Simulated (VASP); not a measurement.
Computed with PBE GGA, VASP's PBE PAW potentials (set 64) (plane waves; VASP).

A VASP calculation is set up with these files.

**POSCAR**
```
Cu
1
    0.0000000000     1.7777620000     1.7797720000
    1.7966010000     0.0000000000     1.7797720000
    1.7966010000     1.7777620000     0.0000000000
Cu
1
Direct
  0.0000000000   0.0000000000   0.0000000000
```

**INCAR**
```
ALGO = Normal
EDIFF = 1E-6
ENCUT = 400
GGA = PE
ISIF = 2
ISMEAR = 1
KGAMMA = T
KSPACING = 0.3
LASPH = T
LCHARG = F
LMAXMIX = 4
LREAL = F
LWAVE = F
NELM = 100
PREC = Accurate
SIGMA = 0.1
SYSTEM = Cu
```

POTCAR, in this order: Cu (PBE.64 set). Program: vasp_std.

Output

**OUTCAR**
```
 ion  position               nearest neighbor table
   1  0.000  0.000  0.000-
  LATTYP: Found a face centered orthorhombic cell.
 ALAT       =     3.5555240000
 B/A-ratio  =     1.0011306350
 C/A-ratio  =     1.0105970315
 Subroutine PRICEL returns:
 Original cell was already a primitive cell.
 Subroutine GETGRP returns: Found  8 space group operations
The static configuration has the point symmetry D_2h.
The dynamic configuration has the point symmetry D_2h.
 Subroutine INISYM returns: Found  8 space group operations
 Subroutine IBZKPT returns following result:
 Found    216 irreducible k-points:

 Following reciprocal coordinates:
            Coordinates               Weight
  0.000000  0.000000  0.000000      1.000000
  0.090909  0.000000  0.000000      8.000000
  0.181818  0.000000  0.000000      8.000000
  0.272727  0.000000  0.000000      8.000000
  0.363636  0.000000  0.000000      8.000000
  0.454545  0.000000  0.000000      8.000000
  0.090909  0.090909  0.000000      2.000000
  0.181818  0.090909  0.000000      8.000000
...
```

OSZICAR:
```
       N       E                     dE             d eps       ncg     rms          rms(c)
DAV:   1     0.307036583603E+02    0.30704E+02   -0.48833E+03  4010   0.171E+03
DAV:   2    -0.427095212005E+01   -0.34975E+02   -0.33221E+02  3903   0.183E+02
DAV:   3    -0.463411619232E+01   -0.36316E+00   -0.36256E+00  4474   0.265E+01
DAV:   4    -0.463647508882E+01   -0.23589E-02   -0.23587E-02  4600   0.189E+00
DAV:   5    -0.463650319062E+01   -0.28102E-04   -0.28102E-04  4484   0.169E-01    0.773E+00
DAV:   6    -0.406828656052E+01    0.56822E+00   -0.16370E+01  4108   0.943E+01    0.367E+00
DAV:   7    -0.373184866330E+01    0.33644E+00   -0.24455E+00  4145   0.361E+01    0.595E-01
DAV:   8    -0.372009893358E+01    0.11750E-01   -0.51369E-03  4229   0.124E+00    0.303E-01
DAV:   9    -0.371846780673E+01    0.16311E-02   -0.11177E-02  4273   0.229E+00    0.273E-02
DAV:  10    -0.371847218062E+01   -0.43739E-05   -0.33367E-05  5637   0.111E-01    0.960E-03
DAV:  11    -0.371847115433E+01    0.10263E-05   -0.11850E-06  3082   0.247E-02    0.651E-04
DAV:  12    -0.371847109214E+01    0.62189E-07   -0.42319E-08  2137   0.358E-03
   1 F= -.37184711E+01 E0= -.37185304E+01  d E =0.178038E-03
```

OUTCAR:
```
------------------------ aborting loop because EDIFF is reached ----------------------------------------
  FORCE on cell =-STRESS in cart. coord.  units (eV):
  Direction    XX          YY          ZZ          XY          YZ          ZX
  --------------------------------------------------------------------------------------
  Total        0.4979798      0.5562713      0.5493169      0.0000000     -0.0000000      0.0000000
  in kB       70.1782723     78.3930568     77.4130065      0.0000000     -0.0000000      0.0000000
  external PRESSURE =      75.3281119 kB  Pullay stress =       0.0000000 kB
  volume of cell :       11.37
      direct lattice vectors                 reciprocal lattice vectors
     0.000000000  1.777762000  1.779772000    -0.278303307  0.281252496  0.280934861
     1.796601000  0.000000000  1.779772000     0.278303307 -0.281252496  0.280934861
     1.796601000  1.777762000  0.000000000     0.278303307  0.281252496 -0.280934861
 POSITION                                       TOTAL-FORCE (eV/Angst)
 -----------------------------------------------------------------------------------
      0.00000      0.00000      0.00000         0.000000     -0.000000      0.000000
 -----------------------------------------------------------------------------------
    total drift:                                0.000000      0.000000      0.000000
  FREE ENERGIE OF THE ION-ELECTRON SYSTEM (eV)
  ---------------------------------------------------
  free  energy   TOTEN  =        -3.7184710921 eV

  energy  without entropy=       -3.7186491303  energy(sigma->0) =       -3.71853044
```
(Selected blocks of OUTCAR.)

OUTCAR:
```
 val. band max:        8.0612157374   @ k =   0.4545   0.0000   0.2727

 cond. band min:       8.1693410368   @ k =  -0.0909   0.3636   0.3636


 Fermi energy:         8.1196695799

 k-point     1 :       0.0000    0.0000    0.0000
  band No.  band energies     occupation
      1      -1.5805      2.00000
      2       4.8862      2.00000
      3       4.9339      2.00000
      4       4.9395      2.00000
      5       5.7650      2.00000
      6       5.8172      2.00000
      7      30.9686      0.00000
      8      33.8728      0.00000
      9      33.9221      0.00000

 k-point     2 :       0.0909    0.0000    0.0000
  band No.  band energies     occupation
      1      -1.2722      2.00000
      2       4.8493      2.00000
      3       4.9641      2.00000
      4       4.9937      2.00000
      5       5.7452      2.00000
      6       5.7936      2.00000
      7      29.0061      0.00000
      8      31.9027      0.00000
      9      33.1343      0.00000

 k-point     3 :       0.1818    0.0000    0.0000
  band No.  band energies     occupation
      1      -0.3797      2.00000
      2       4.7074      2.00000
      3       5.0594      2.00000
      4       5.0975      2.00000
      5       5.7546      2.00000
      6       5.7876      2.00000
      7      24.3118      0.00000
      8      31.3782      0.00000
      9      32.0404      0.00000

 k-point     4 :       0.2727    0.0000    0.0000
  band No.  band energies     occupation
      1       0.9516      2.00000
      2       4.6638      2.00000
      3       5.0430      2.00000
      4       5.0915      2.00000
      5       5.9291      2.00000
      6       5.9378      2.00000
      7      19.7260      0.00000
      8      30.6720      0.00000
      9      31.2713      0.00000

 k-point     5 :       0.3636    0.0000    0.0000
  band No.  band energies     occupation
      1       2.2173      2.00000
      2       4.9421      2.00000
      3       4.9939      2.00000
...
```

The crystal is fcc Cu with its cell slightly strained to face-centred orthorhombic. The cell was not relaxed at this level. Cu is a metal: the space between the printed valence band maximum and conduction band minimum comes from the finite k-mesh and is no band gap. The run is one of a series of settings (KGAMMA = .TRUE., KSPACING = 0.3, KPOINTS file removed against the base run), some of them coarse on purpose.
